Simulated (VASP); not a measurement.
# NiIrO2 (a cell with a defect) in VASP: single point with PBE+U

Aim: the single point of NiIrO2 (a cell with a defect) with PBE+U.

Program: VASP 6.6.1. These are calculated values, not measurements. Logs are shortened: lines on timing, memory, paths and dates and some standing lists are left out, and cuts for length are marked.

### Step 1. The crystal as given

The cell holds a defect, 4 atoms: a = 3.559 Å, b = 3.528 Å, c = 3.565 Å, α = 91.02°, β = 89.81°, γ = 89.22°.

The cell was built by a generator and needn't be a form met in nature.

### Step 2. Single point, PBE+U

The input, INCAR:

```
SYSTEM = NiIrO2
ALGO = Fast
EDIFF = 1E-6
ENCUT = 520
GGA = PE
ISIF = 2
ISMEAR = -1
LASPH = .TRUE.
LCHARG = .FALSE.
LDAU = .TRUE.
LDAUJ = 0 0 0
LDAUL = 2 -1 -1
LDAUPRINT = 1
LDAUTYPE = 2
LDAUU = 1.32 0 0
LMAXMIX = 4
LREAL = .FALSE.
LWAVE = .FALSE.
NBANDS = 24
NELM = 150
PREC = Accurate
SIGMA = 0.1
```

The input, KPOINTS:

```
k-points
0
G
  5 5 5
  0 0 0
```

The input, POSCAR:

```
NiIrO2
1.0
    3.5589930000      0.0240870000      0.0060970000
    0.0240870000      3.5273010000     -0.0315270000
    0.0060970000     -0.0315270000      3.5651980000
Ni Ir O
1 1 2
Direct
    0.5168030000      0.4975010000      0.5177930000
    0.9933620000      0.9890010000      0.0178270000
    0.9925490000      0.4993870000      0.0104570000
    0.0074750000      0.9894920000      0.5176300000
```

Potentials or basis: VASP PAW PBE potentials, release 64 (Ni, Ir, O).

Command:

```bash
cat potpaw_PBE.64/Ni/POTCAR potpaw_PBE.64/Ir/POTCAR potpaw_PBE.64/O/POTCAR > POTCAR
mpirun -np 1 vasp_std > vasp.out
```

OUTCAR:

```text
SYSTEM = NiIrO2
   EDIFF = 1E-6
   ENCUT = 520
   GGA = PE
   ISIF = 2
   ISMEAR = -1
   LASPH = .TRUE.
   LREAL = .FALSE.
   NELM = 150
   PREC = Accurate

 ion  position               nearest neighbor table
   1  0.517  0.498  0.518-   3 2.44   3 2.47   4 2.48   4 2.49   4 2.49   2 3.01   2 3.01   2 3.04
                             2 3.05   2 3.07   2 3.11   2 3.14   2 3.17
   2  0.993  0.989  0.018-   3 1.73   4 1.78   4 1.78   3 1.80   1 3.01   1 3.01   1 3.04   1 3.05
                             1 3.07   1 3.11   1 3.14   1 3.17
   3  0.993  0.499  0.010-   2 1.73   2 1.80   1 2.44   1 2.47
   4  0.007  0.989  0.518-   2 1.78   2 1.78   1 2.48   1 2.49   1 2.49

  LATTYP: Found a triclinic cell.
 ALAT       =     3.5590797309
 B/A-ratio  =     1.4178366320
 C/A-ratio  =     1.7079019456
 COS(alpha) =     0.0002720139
 COS(beta)  =     0.5756601718
 COS(gamma) =     0.7076761151

  Lattice vectors:

 A1 = (   3.5589930000,   0.0240870000,   0.0060970000)
 A2 = (   3.5650900000,  -0.0074400000,   3.5712950000)
 A3 = (   3.5288090000,  -3.4716870000,  -3.5275740000)

Analysis of symmetry for initial positions (statically):
=====================================================================
 Subroutine PRICEL returns:
 Original cell was already a primitive cell.

 Routine SETGRP: Setting up the symmetry group for a
 triclinic supercell.

 Subroutine GETGRP returns: Found  1 space group operations
 (whereof  1 operations were pure point group operations)
 out of a pool of  2 trial point group operations.

The static configuration has the point symmetry C_1 .

Analysis of symmetry for dynamics (positions and initial velocities):
=====================================================================
 Subroutine PRICEL returns:
 Original cell was already a primitive cell.

 Routine SETGRP: Setting up the symmetry group for a
 triclinic supercell.
[... 154 lines left out ...]

spin component  1

  0.8490  0.0012 -0.0034  0.0076 -0.0031
  0.0012  0.8751 -0.0029  0.0004  0.0038
 -0.0034 -0.0029  0.8652  0.0005 -0.0061
  0.0076  0.0004  0.0005  0.8688 -0.0016
 -0.0031  0.0038 -0.0061 -0.0016  0.8804

spin component  2

  0.8490  0.0012 -0.0034  0.0076 -0.0031
  0.0012  0.8751 -0.0029  0.0004  0.0038
 -0.0034 -0.0029  0.8652  0.0005 -0.0061
  0.0076  0.0004  0.0005  0.8688 -0.0016
 -0.0031  0.0038 -0.0061 -0.0016  0.8804

 occupancies and eigenvectors

  o =  0.8454  v =  0.9272 -0.0276  0.1982 -0.2981  0.1072  0.0000  0.0000  0.0000  0.0000  0.0000      0.0000  0.0000  0.0000  0.0000  0.0000  0.0000  0.0000  0.0000  0.0000  0.0000
  o =  0.8454  v =  0.0000  0.0000  0.0000  0.0000  0.0000  0.9272 -0.0276  0.1982 -0.2981  0.1072      0.0000  0.0000  0.0000  0.0000  0.0000  0.0000  0.0000  0.0000  0.0000  0.0000
  o =  0.8635  v = -0.1568  0.1450  0.9113  0.2069  0.2849  0.0000  0.0000  0.0000  0.0000  0.0000      0.0000  0.0000  0.0000  0.0000  0.0000  0.0000  0.0000  0.0000  0.0000  0.0000
  o =  0.8635  v =  0.0000  0.0000  0.0000  0.0000  0.0000 -0.1568  0.1450  0.9113  0.2069  0.2849      0.0000  0.0000  0.0000  0.0000  0.0000  0.0000  0.0000  0.0000  0.0000  0.0000
  o =  0.8703  v = -0.2471  0.4407  0.1550 -0.8042 -0.2720  0.0000  0.0000  0.0000  0.0000  0.0000      0.0000  0.0000  0.0000  0.0000  0.0000  0.0000  0.0000  0.0000  0.0000  0.0000
  o =  0.8703  v =  0.0000  0.0000  0.0000  0.0000  0.0000 -0.2471  0.4407  0.1550 -0.8042 -0.2720      0.0000  0.0000  0.0000  0.0000  0.0000  0.0000  0.0000  0.0000  0.0000  0.0000
  o =  0.8744  v =  0.2279  0.7849 -0.0839  0.4585 -0.3387  0.0000  0.0000  0.0000  0.0000  0.0000      0.0000  0.0000  0.0000  0.0000  0.0000  0.0000  0.0000  0.0000  0.0000  0.0000
  o =  0.8744  v =  0.0000  0.0000  0.0000  0.0000  0.0000  0.2279  0.7849 -0.0839  0.4585 -0.3387      0.0000  0.0000  0.0000  0.0000  0.0000  0.0000  0.0000  0.0000  0.0000  0.0000
  o =  0.8849  v =  0.0000  0.0000  0.0000  0.0000  0.0000  0.0528 -0.4098  0.3151  0.1067 -0.8477      0.0000  0.0000  0.0000  0.0000  0.0000  0.0000  0.0000  0.0000  0.0000  0.0000
  o =  0.8849  v =  0.0528 -0.4098  0.3151  0.1067 -0.8477  0.0000  0.0000  0.0000  0.0000  0.0000      0.0000  0.0000  0.0000  0.0000  0.0000  0.0000  0.0000  0.0000  0.0000  0.0000

 number of electron      30.9999999 magnetization

 Free energy of the ion-electron system (eV)
  ---------------------------------------------------
  ext. energy  EPLUGINS =         0.00000000
  ---------------------------------------------------
  free energy    TOTEN  =       -20.97938812 eV

  energy without entropy =      -20.80496906  energy(sigma->0) =      -20.89217859

 E-fermi :   7.5323     XC(G=0): -12.0610

 val. band max:        7.5164554172   @ k =  -0.0000   0.4000   0.0000
 cond. band min:       7.5839062270   @ k =   0.4000   0.2000   0.4000
 fundamental gap:      0.0674508098
 Fermi energy:         7.5322643700

 k-point     1 :       0.0000    0.0000    0.0000
  band No.  band energies     occupation
      1     -15.4437      2.00000
      2     -14.4759      2.00000
      3       0.3725      2.00000
      4       0.5113      2.00000
      5       0.9072      2.00000
      6       1.9035      2.00000
[... 637 lines left out ...]
     23      18.8255      0.00000
     24      19.6349      0.00000

 [... further k-points ...]

------------------------ aborting loop because EDIFF is reached ----------------------------------------

  FORCE on cell =-STRESS in cart. coord.  units (eV):
  Direction    XX          YY          ZZ          XY          YZ          ZX
  --------------------------------------------------------------------------------------
  -------------------------------------------------------------------------------------
  Total        1.2709795     21.1503736     19.6351541      0.3556206     -0.2814163      0.0652782
  in kB       45.5042101    757.2356992    702.9870929     12.7320959    -10.0754006      2.3371217
  external PRESSURE =     501.9090007 kB  Pullay stress =       0.0000000 kB

 VOLUME and BASIS-vectors are now :
 -----------------------------------------------------------------------------
  energy-cutoff  :      520.00
  volume of cell :       44.75
      direct lattice vectors                 reciprocal lattice vectors
     3.558993000  0.024087000  0.006097000     0.280992224 -0.001923268 -0.000497544
     0.024087000  3.527301000 -0.031527000    -0.001923268  0.283538456  0.002510616
     0.006097000 -0.031527000  3.565198000    -0.000497544  0.002510616  0.280512383

 POSITION                                       TOTAL-FORCE (eV/Angst)
 -----------------------------------------------------------------------------------
      1.85444      1.75096      1.83350        -0.065287      0.002710      0.038283
      3.55930      3.51187      0.03843         0.026937      3.070860     -0.041073
      3.54457      1.78507      0.02759        -0.100119     -3.040247      0.007059
      0.05359      3.47410      1.81430         0.138468     -0.033324     -0.004269
 -----------------------------------------------------------------------------------
    total drift:                               -0.000342     -0.000116      0.000332

  FREE ENERGIE OF THE ION-ELECTRON SYSTEM (eV)
  ---------------------------------------------------
  free  energy   TOTEN  =       -20.9793881204 eV

  energy  without entropy=      -20.8049690645  energy(sigma->0) =      -20.89217859
```

Run time: 82 s. Hardware: 1 thread of Intel Xeon Platinum 8488C (Sapphire Rapids), shared host; peak memory 0.2 GiB.

What came out:

* Free energy: -20.9794 eV
* Pressure: 50.2 GPa
* Largest force: 3.071 eV/Å
* Band gap on the k mesh: none (metal or under the smearing width)

Forces on the atoms (eV/Å):
```
Ni  -0.065  0.003  0.038
Ir   0.027  3.071 -0.041
O   -0.100 -3.040  0.007
O    0.138 -0.033 -0.004
```

Stress tensor (GPa, compression positive):
```
 4.55  1.27  0.23
 1.27 75.72 -1.01
 0.23 -1.01 70.30
```

Eigenvalues of the final occupation matrices:
```tsv
site	spin	trace	eigenvalues
site 1 d	1	4.34	0.85 0.86 0.87 0.87 0.88
site 1 d	2	4.34	0.85 0.86 0.87 0.87 0.88
```

Caveat: the pressure on the cell as given is tens of GPa; an odd number of electrons without spin polarisation forces a metal; a magnetic or distorted state may lie lower; the run has no spin polarisation; U without spin polarisation on a metal has little footing.
